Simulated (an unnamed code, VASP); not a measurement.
# Cross-check of As2S3 (relaxed from arsenic sulfide glass) between VASP and the unnamed code, part 2 of 3

One calculation is typed for both programs; each brings its own data sets. How far apart do they land? Of the first pair: The structure shown is the end of the unnamed-code relaxation below.

VASP 6.6.1 and the unnamed code.

So far: Starting point; the unnamed code: relaxation, PBE with D3(BJ).

## 3. VASP: single point, PBE with D3(BJ), cell relaxed in part

Level of this step: PBE with D3(BJ); plane waves and PAW (As, S) (VASP).

The same cell, functional, mesh and smearing now go to VASP, with its own data sets.

Lines of VASP's logs that name or quote its potential files are left out.

INCAR reads:

```
SYSTEM = As2S3
PREC = Accurate
ENCUT = 500
EDIFF = 1E-06
NELM = 120
ISMEAR = -1
SIGMA = 0.05
LREAL = Auto
ALGO = Normal
GGA = PE
IVDW = 12
NBANDS = 176
LORBIT = 11
LWAVE = .FALSE.
LCHARG = .FALSE.
ISIF = 2
LASPH = .TRUE.
GGA_COMPAT = .FALSE.
EFERMI = MIDGAP
NCORE = 2
```

POSCAR reads:

```
As2S3
1.0
   10.9538380000      0.0000000000      0.0000000000
    0.0000000000     10.6423250000      0.0000000000
    0.0000000000      0.0000000000     10.9386130000
As S
20 30
Direct
    0.2209900000      0.8437500000      0.1935500000
    0.6838300000      0.9724100000      0.3502400000
    0.6027500000      0.2762900000      0.5894400000
    0.1905500000      0.7181100000      0.5435100000
    0.4573900000      0.6060700000      0.5491900000
    0.2219700000      0.2008700000      0.1918200000
    0.0258600000      0.1675000000      0.7829900000
    0.1310500000      0.4585100000      0.9428500000
    0.8165300000      0.5848600000      0.8383300000
    0.4369800000      0.1297800000      0.9815800000
    0.8057300000      0.9022900000      0.7376800000
    0.6975500000      0.5990100000      0.1298800000
    0.1054500000      0.4187800000      0.5428200000
    0.9976900000      0.6565500000      0.9631000000
    0.7138200000      0.2366600000      0.7878500000
    0.5991400000      0.4194000000      0.8673200000
    0.4739000000      0.9418900000      0.7127800000
    0.8482000000      0.9359100000      0.0899500000
    0.1201100000      0.0196200000      0.0852900000
    0.4686500000      0.9139000000      0.4101200000
    0.1816300000      0.2586700000      0.7009200000
    0.5495100000      0.7159500000      0.3957800000
    0.1963800000      0.5507700000      0.6800500000
    0.9353100000      0.8102800000      0.2306500000
    0.8966400000      0.3237500000      0.7307500000
    0.9107100000      0.5848400000      0.1399600000
    0.8092300000      0.7035900000      0.6663500000
    0.4613000000      0.7280200000      0.7305900000
    0.6433200000      0.9306000000      0.1488100000
    0.2291300000      0.4925000000      0.1253300000
    0.9747000000      0.9721600000      0.6181700000
    0.0959400000      0.8520500000      0.6991000000
    0.0622900000      0.6247400000      0.4220700000
    0.6337300000      0.4898500000      0.5696200000
    0.9919600000      0.3153700000      0.0235800000
    0.5630200000      0.9751200000      0.9007700000
    0.0366100000      0.3046200000      0.2066800000
    0.9463400000      0.0168500000      0.2592700000
    0.6686500000      0.1864300000      0.3190900000
    0.2351200000      0.1713300000      0.3994000000
    0.6885000000      0.7092200000      0.9544900000
    0.2827700000      0.3562600000      0.4373700000
    0.4047600000      0.9481700000      0.2150300000
    0.4315500000      0.2907600000      0.8396800000
    0.2580800000      0.0491700000      0.9131300000
    0.2820200000      0.7696200000      0.0053200000
    0.6476500000      0.3967400000      0.0698900000
    0.3660400000      0.6023500000      0.0515700000
    0.6571300000      0.9780100000      0.6121000000
    0.7695300000      0.2474300000      0.4664700000
```

KPOINTS reads:

```
Automatic mesh
0
Gamma
1 1 1
0 0 0
```

The projector-augmented-wave data sets are As and S (PBE family, release 64).

Launch:

```console
$ mpirun -np 8 vasp_gam
```

Numbers of over 12 decimals in the logs are rounded to 6 here.

The program printed:

```text
[banner, memory and clock lines left out]
running    8 mpi-ranks, on    1 nodes
[...]
LDA part: xc-table for (Slater+PW92), standard interpolation
 POSCAR, INCAR and KPOINTS ok, starting setup
[...]
entering main loop
       N       E                     dE             d eps       ncg     rms          rms(c)
DAV:   1     0.228452142200E+04    0.22845E+04   -0.12703E+05   352   0.138E+03
DAV:   2     0.665255428485E+02   -0.22180E+04   -0.21235E+04   464   0.255E+02
DAV:   3    -0.209818672368E+03   -0.27634E+03   -0.27205E+03   416   0.933E+01
DAV:   4    -0.221904964125E+03   -0.12086E+02   -0.11990E+02   480   0.207E+01
[...]
DAV:  17    -0.217220689073E+03   -0.27514E-05   -0.26320E-06   272   0.345E-03    0.739E-03
DAV:  18    -0.217220690219E+03   -0.11463E-05   -0.11091E-06   256   0.202E-03    0.348E-03
DAV:  19    -0.217220691212E+03   -0.99270E-06   -0.50523E-07   240   0.156E-03
   1 F= -.23097200E+03 E0= -.23097200E+03  d E =-.160279E-05
```

OUTCAR, selected parts (step 3):

```text
 Edisp (eV)  -13.75131

  Total       0.00685    -0.30476    -0.21248     2.60654     0.23832    -0.77860
  in kB       0.00861    -0.38292    -0.26697     3.27499     0.29944    -0.97827
  external pressure =       -0.21 kB  Pullay stress =        0.00 kB

 POSITION                                       TOTAL-FORCE (eV/Angst)
 -----------------------------------------------------------------------------------
      2.42069      8.97946      2.11717         0.010988     -0.037956      0.033873
      7.49056     10.34870      3.83114         0.034337     -0.005400     -0.000535
      6.60243      2.94037      6.44766        -0.036792     -0.006772     -0.019287
      2.08725      7.64236      5.94525         0.020467      0.007440     -0.001102
      5.01018      6.44999      6.00738        -0.023571     -0.000276     -0.007707
      2.43142      2.13772      2.09824         0.032457      0.014732     -0.010743
      0.28327      1.78259      8.56482        -0.013343     -0.028924      0.023521
      1.43550      4.87961     10.31347         0.019997     -0.009850     -0.007006
      8.94414      6.22427      9.17017        -0.020628     -0.035480     -0.004325
      4.78661      1.38116     10.73712         0.000924     -0.007524      0.008624
      8.82584      9.60246      8.06920         0.006609      0.005975      0.022204
      7.64085      6.37486      1.42071         0.006988      0.003128     -0.013793
      1.15508      4.45679      5.93770        -0.009810      0.012419     -0.023172
     10.92853      6.98722     10.53498         0.007920      0.044476     -0.003133
[...]
-----------------------------------------------------------------------------------
    total drift:                                0.031641      0.005927     -0.015167

  FREE ENERGIE OF THE ION-ELECTRON SYSTEM (eV)
  ---------------------------------------------------
  free  energy   TOTEN  =      -230.9720002810 eV

  energy  without entropy=     -230.9719986782  energy(sigma->0) =     -230.97199948

[... 3 further parts left out ...]
[key lines of the parts left out:]
E-fermi :   3.2580
```

The run ends at a pressure of -0.02 GPa, with forces up to 0.13 eV/Å.

## 4. Comparison

Known differences besides the potentials themselves: the data sets hold 480 valence electrons in the unnamed code (on its default PAW (the set named soft_2) files) and 280 in VASP; the cutoff is 420 eV in the unnamed code and 500 eV in VASP (PREC = Accurate, projectors in real space). Total energies have different zeros and are not compared.

Both answers:

```csv
quantity,unnamed code,VASP,difference
pressure (GPa),0.00,-0.02,+0.02
gap on the k mesh (eV),1.457,1.465,-0.008
```

Forces on 8 of the 50 atoms, those with the largest forces and the largest differences (eV/Å; atoms numbered as in POSCAR):

```csv
atom,"unnamed code x, y, z","VASP x, y, z"
S30,"0.003, -0.003, 0.002","0.081, 0.068, -0.033"
S31,"-0.022, 0.016, -0.009","0.061, -0.062, 0.040"
S32,"0.015, -0.011, 0.018","-0.072, 0.064, -0.030"
S35,"0.001, -0.015, 0.005","0.023, -0.033, 0.128"
S37,"-0.006, -0.003, -0.017","-0.047, 0.006, -0.126"
S40,"-0.006, 0.005, 0.001","0.016, 0.104, 0.039"
S42,"-0.007, -0.008, 0.003","-0.021, -0.112, -0.027"
S48,"0.007, 0.002, 0.000","-0.119, 0.027, 0.017"
```

The forces differ by 36 meV/Å r.m.s., where the r.m.s. force is 0.009 eV/Å in the unnamed code and 0.036 eV/Å in VASP: the atoms lie near their places of rest in the unnamed code, so a percentage would say little (all taken over all components). A gap on the mesh is an upper bound, since the band edges may lie between its points.

## 5. The unnamed code: relaxation, PBEsol

The two programs are compared at the cell with which this relaxation starts, whose forces are those of its first step. The cell compared in this pair holds 1598.53 Å³, against 1275.16 Å³ for the pair before.

The structure compared here is the start of the unnamed-code relaxation; VASP solves that cell, so the two are compared at the walk's first step.

input.yaml reads:

```yaml
crystal:
  lattice:
    - [11.81862, 0.0, 0.0]
    - [0.0, 11.27795, 0.0]
    - [0.0, 0.0, 11.99287]
  atoms:
    - { symbol: As, position: [0.23752, 0.87707, 0.27173] }
    - { symbol: As, position: [0.68508, 0.01665, 0.34401] }
    - { symbol: As, position: [0.59294, 0.35573, 0.54318] }
    - { symbol: As, position: [0.22427, 0.71956, 0.54531] }
    - { symbol: As, position: [0.49029, 0.63945, 0.53886] }
    - { symbol: As, position: [0.17507, 0.21496, 0.25586] }
    - { symbol: As, position: [0.97732, 0.18895, 0.75992] }
    - { symbol: As, position: [0.11813, 0.46108, 0.98146] }
    - { symbol: As, position: [0.82931, 0.55537, 0.83659] }
    - { symbol: As, position: [0.46185, 0.07995, 0.9274] }
    - { symbol: As, position: [0.85921, 0.86422, 0.73129] }
    - { symbol: As, position: [0.66181, 0.56424, 0.06463] }
    - { symbol: As, position: [0.10026, 0.46831, 0.56597] }
    - { symbol: As, position: [0.96863, 0.6266, 0.98021] }
    - { symbol: As, position: [0.68262, 0.24884, 0.7083] }
    - { symbol: As, position: [0.58428, 0.39756, 0.82946] }
    - { symbol: As, position: [0.53075, 0.95044, 0.69682] }
    - { symbol: As, position: [0.85847, 0.88427, 0.14016] }
    - { symbol: As, position: [0.10635, 0.01983, 0.17932] }
    - { symbol: As, position: [0.49319, 0.93834, 0.41067] }
    - { symbol: S, position: [0.13204, 0.28084, 0.75896] }
    - { symbol: S, position: [0.55232, 0.74861, 0.38768] }
    - { symbol: S, position: [0.21897, 0.57159, 0.67945] }
    - { symbol: S, position: [0.87424, 0.70805, 0.24368] }
    - { symbol: S, position: [0.8634, 0.32457, 0.6835] }
    - { symbol: S, position: [0.8615, 0.56714, 0.13437] }
    - { symbol: S, position: [0.90449, 0.66576, 0.69928] }
    - { symbol: S, position: [0.46203, 0.75593, 0.69293] }
    - { symbol: S, position: [0.67414, 0.93834, 0.16903] }
    - { symbol: S, position: [0.19176, 0.5039, 0.15414] }
    - { symbol: S, position: [0.98466, 0.92521, 0.59208] }
    - { symbol: S, position: [0.14952, 0.89107, 0.63323] }
    - { symbol: S, position: [0.08354, 0.63431, 0.44739] }
    - { symbol: S, position: [0.66011, 0.54291, 0.57095] }
    - { symbol: S, position: [0.01868, 0.29626, 0.04125] }
    - { symbol: S, position: [0.62157, 0.98624, 0.86297] }
    - { symbol: S, position: [0.00426, 0.30552, 0.21246] }
    - { symbol: S, position: [0.94659, 0.97978, 0.28293] }
    - { symbol: S, position: [0.63517, 0.2092, 0.29843] }
    - { symbol: S, position: [0.15787, 0.19982, 0.44452] }
    - { symbol: S, position: [0.69333, 0.67874, 0.91551] }
    - { symbol: S, position: [0.24531, 0.35146, 0.49088] }
    - { symbol: S, position: [0.40391, 0.97832, 0.24502] }
    - { symbol: S, position: [0.44339, 0.26328, 0.82226] }
    - { symbol: S, position: [0.35037, 0.98302, 0.81469] }
    - { symbol: S, position: [0.22588, 0.78995, 0.09847] }
    - { symbol: S, position: [0.67233, 0.37332, 0.00339] }
    - { symbol: S, position: [0.30935, 0.62826, 0.10573] }
    - { symbol: S, position: [0.72108, 0.90345, 0.61159] }
    - { symbol: S, position: [0.72857, 0.30113, 0.41437] }
kpoints:
  mp_grid: { grid: [1, 1, 1] }
hamiltonian:
  xc: pbesol
scf:
  occupations: { method: fermi_dirac, width: 0.05 }
output:
  forces: true
  stress: true
relax:
  f_tol: 0.04
  max_steps: 60
  cell: { stress_tol: 0.1, fix: [alpha, beta, gamma] }
```

Launch:

```console
$ dft run input.yaml --threads 8 --pin off --max-ram 15360MiB --backend cpu --events-out ev --progress --plain --runs-dir out
```

The program printed:

```text
[...]
Crystal: 50 atoms, lattice volume = 1598.527 Å³
Basis set: ecut = 420 eV, 31223 PW (Γ), exchange–correlation on 160×160×162 points (8 copies of the dense FFT grid, shifted against one another)
Bands: 290, of which v1, the nominal top of the filled ones, is band 240 counted from 1 (239 counted from 0)
Symmetry: 1 space group operations
[...]
k-points: 1
[...]
- { symbol: S, position: [0.916744, 0.589509, 0.132686] }
    - { symbol: S, position: [0.801609, 0.702599, 0.667692] }
    - { symbol: S, position: [0.463290, 0.727878, 0.729994] }
[...]
- { symbol: S, position: [0.655459, 0.399864, 0.068773] }
    - { symbol: S, position: [0.355463, 0.606912, 0.057990] }
    - { symbol: S, position: [0.660138, 0.977584, 0.614352] }
    - { symbol: S, position: [0.764902, 0.244294, 0.468568] }
[key lines of the parts left out:]
SCF converged after 6 iterations
Free energy (F): -122807.752444 eV
Fermi energy:    5.333841 eV
P = ⅓ Tr σ = -0.0056 GPa (-0.056 kbar)
```

It took 2.7 min on 8 threads of Intel Xeon 6975P-C (Granite Rapids), shared host; peak memory 1.7 GiB.

## 6. VASP: single point, PBEsol, start cell, pair 2

The same cell, functional, mesh and smearing now go to VASP, with its own data sets.

INCAR, as its differences from that of step 3:

```diff
@@ -2,3 +2,3 @@
 PREC = Accurate
-ENCUT = 500
+ENCUT = 400
 EDIFF = 1E-06
@@ -9,4 +9,3 @@
 ALGO = Normal
-GGA = PE
-IVDW = 12
+GGA = PS
 NBANDS = 176
```

POSCAR reads:

```
As2S3
1.0
   11.8186200000      0.0000000000      0.0000000000
    0.0000000000     11.2779500000      0.0000000000
    0.0000000000      0.0000000000     11.9928700000
As S
20 30
Direct
    0.2375235011      0.8770742910      0.2717281185
    0.6850799840      0.0166519625      0.3440127342
    0.5929372465      0.3557295430      0.5431810734
    0.2242732231      0.7195633958      0.5453073368
    0.4902941291      0.6394513187      0.5388618404
    0.1750712012      0.2149592789      0.2558603570
    0.9773222254      0.1889527795      0.7599181847
    0.1181271587      0.4610767028      0.9814581497
    0.8293100210      0.5553668885      0.8365887398
    0.4618474915      0.0799524736      0.9274010308
    0.8592119892      0.8642173445      0.7312928432
    0.6618116159      0.5642426150      0.0646300677
    0.1002570520      0.4683120603      0.5659696136
    0.9686325476      0.6266032391      0.9802074066
    0.6826177676      0.2488395497      0.7083041841
    0.5842814136      0.3975633870      0.8294595039
    0.5307472446      0.9504386879      0.6968223620
    0.8584674014      0.8842741810      0.1401582774
    0.1063491338      0.0198262982      0.1793232145
    0.4931878680      0.9383442913      0.4106690058
    0.1320374122      0.2808400463      0.7589592816
    0.5523233677      0.7486112281      0.3876803467
    0.2189680352      0.5715932417      0.6794537087
    0.8742391244      0.7080542120      0.2436781187
    0.8634002955      0.3245713982      0.6834977783
    0.8614965199      0.5671420781      0.1343715057
    0.9044880028      0.6657592914      0.6992821568
    0.4620336384      0.7559263873      0.6929283816
    0.6741396204      0.9383442913      0.1690337676
    0.1917567364      0.5039036350      0.1541415858
    0.9846581073      0.9252124721      0.5920767923
    0.1495183025      0.8910661955      0.6332262419
    0.0835376719      0.6343085401      0.4473908247
    0.6601109097      0.5429089507      0.5709475713
    0.0186823842      0.2962595152      0.0412495091
    0.6215700310      0.9862430672      0.8629710820
    0.0042559960      0.3055165167      0.2124595697
    0.9465910572      0.9797791265      0.2829264388
    0.6351672192      0.2091958202      0.2984273156
    0.1578695313      0.1998235495      0.4445224538
    0.6933296781      0.6787403739      0.9155106326
    0.2453078278      0.3514557167      0.4908833332
    0.4039134857      0.9783160947      0.2450205831
    0.4433935603      0.2632836641      0.8222635616
    0.3503708555      0.9830155303      0.8146923964
    0.2258808558      0.7899485279      0.0984668390
    0.6723289183      0.3733213926      0.0033936831
    0.3093508379      0.6282613418      0.1057294876
    0.7210824952      0.9034531985      0.6115883854
    0.7285706791      0.3011274212      0.4143712056
```

KPOINTS is that of step 3.

Launch:

```console
$ mpirun -np 8 vasp_gam
```

The program printed:

```text
[banner, memory and clock lines left out]
running    8 mpi-ranks, on    1 nodes
[...]
|                                                                             |
|               ----> ADVICE to this user running VASP <----                  |
|                                                                             |
|     You enforced a specific xc type in the INCAR file but a different       |
|     [... a line on the potential file left out ...]
|     I HOPE YOU KNOW WHAT YOU ARE DOING!                                     |
|                                                                             |

 LDA part: xc-table for (Slater+PW92), standard interpolation
 POSCAR, INCAR and KPOINTS ok, starting setup
[...]
entering main loop
       N       E                     dE             d eps       ncg     rms          rms(c)
DAV:   1     0.208779459226E+04    0.20878E+04   -0.10791E+05   352   0.113E+03
DAV:   2     0.265423282427E+02   -0.20613E+04   -0.19778E+04   480   0.232E+02
DAV:   3    -0.226748840403E+03   -0.25329E+03   -0.24992E+03   400   0.878E+01
DAV:   4    -0.238005517932E+03   -0.11257E+02   -0.11150E+02   472   0.197E+01
[...]
DAV:  19    -0.232938958952E+03   -0.48104E-05   -0.51156E-06   368   0.489E-03    0.387E-03
DAV:  20    -0.232938960599E+03   -0.16468E-05   -0.19804E-06   256   0.323E-03    0.662E-03
DAV:  21    -0.232938960220E+03    0.37882E-06   -0.57452E-07   224   0.157E-03
   1 F= -.23293896E+03 E0= -.23293895E+03  d E =-.167636E-04
```

Hardware: 8 MPI ranks of Intel Xeon 6975P-C (Granite Rapids), shared host.

OUTCAR, selected parts (step 6):

```text
  Total      -15.1070664    -16.1123111    -14.1890109      0.5280323     -2.2230869      0.0752057
  in kB      -15.1415614    -16.1491014    -14.2214096      0.5292380     -2.2281630      0.0753774
  external PRESSURE =     -15.1706908 kB  Pullay stress =       0.0000000 kB

 POSITION                                       TOTAL-FORCE (eV/Angst)
 -----------------------------------------------------------------------------------
      2.80720      9.89160      3.25880         0.042977      0.022804     -0.086704
      8.09670      0.18780      4.12570        -0.059899      0.010156     -0.100878
      7.00770      4.01190      6.51430         0.176451      0.070938      0.046700
      2.65060      8.11520      6.53980        -0.058301     -0.051956      0.050917
      5.79460      7.21170      6.46250         0.043036      0.100081      0.043803
      2.06910      2.42430      3.06850        -0.169956     -0.009654      0.077408
     11.55060      2.13100      9.11360         0.013508      0.127994     -0.058321
      1.39610      5.20000     11.77050        -0.084642     -0.005227      0.122631
      9.80130      6.26340     10.03310        -0.047491      0.078488     -0.000733
      5.45840      0.90170     11.12220         0.046703     -0.059121     -0.232325
     10.15470      9.74660      8.77030        -0.035311     -0.051561     -0.119081
      7.82170      6.36350      0.77510         0.163955     -0.043152     -0.170833
      1.18490      5.28160      6.78760         0.121151      0.038929      0.031487
     11.44790      7.06680     11.75550        -0.096843     -0.092427      0.091998
[...]
-----------------------------------------------------------------------------------
    total drift:                                0.019711      0.021096      0.020355

  FREE ENERGIE OF THE ION-ELECTRON SYSTEM (eV)
  ---------------------------------------------------
  free  energy   TOTEN  =      -232.9389602201 eV

  energy  without entropy=     -232.9389434565  energy(sigma->0) =     -232.93895184

[... 1 part as in an earlier step ...]

[... 2 further parts left out ...]
[key lines of the parts left out:]
E-fermi :   1.3872
```

The run ends at a pressure of -1.52 GPa, with forces up to 0.34 eV/Å.

## 7. Comparison

What differs besides the data sets and the points named for the pairs above, as far as they apply: the data sets hold 480 valence electrons in the unnamed code (on its default PAW (the set named soft_2) files) and 280 in VASP; the cutoff is 420 eV in the unnamed code and 400 eV in VASP (PREC = Accurate, projectors in real space); the unnamed code makes its cores anew for this functional, VASP keeps those of its PBE data sets. Total energies have different zeros and are not compared.

Forces on 9 of the 50 atoms, those with the largest forces and the largest differences (eV/Å; atoms numbered as in POSCAR):

```csv
atom,"unnamed code x, y, z","VASP x, y, z"
As10,"0.043, -0.076, -0.284","0.047, -0.059, -0.232"
As12,"0.194, -0.059, -0.216","0.164, -0.043, -0.171"
S31,"0.029, -0.104, 0.148","0.128, -0.114, 0.145"
S32,"-0.084, -0.095, -0.078","-0.177, -0.067, -0.087"
S35,"0.095, 0.165, 0.146","0.075, 0.144, 0.239"
S37,"0.198, -0.059, -0.168","0.178, -0.053, -0.253"
S39,"0.131, -0.090, 0.175","0.165, -0.022, 0.226"
S42,"-0.248, -0.054, 0.018","-0.266, -0.131, -0.019"
S48,"-0.257, 0.043, 0.028","-0.337, 0.046, 0.047"
```

The forces differ by 37 meV/Å r.m.s., which is 33.5 % of the r.m.s. force of 0.110 eV/Å (both taken over all components).

## 8. The unnamed code: relaxation, PBEsol

This run makes the geometry at which the two programs are then compared. The cell compared in this pair holds 1296.42 Å³, against 1598.53 Å³ for the pair before.

The structure compared here is the end of the unnamed-code relaxation.

This is the run of step 5 again, met here at its other cell.

(Part 2 of 3 ends here.)

[Lines on the potential files, build, host, timing and source positions are cut from VASP's logs without a mark.]

[Logs are printed without paths, hosts, clocks, repeated set-up lines and the standing remarks that a program may print on its own settings, such as how far it seeks lower states.]

[Hosts, paths, dates, database ids (printed as entryN), source tags and the programs' standing remarks are cut or masked in the printed files.]

[VASP runs that did not converge can be left out without a line of their own.]
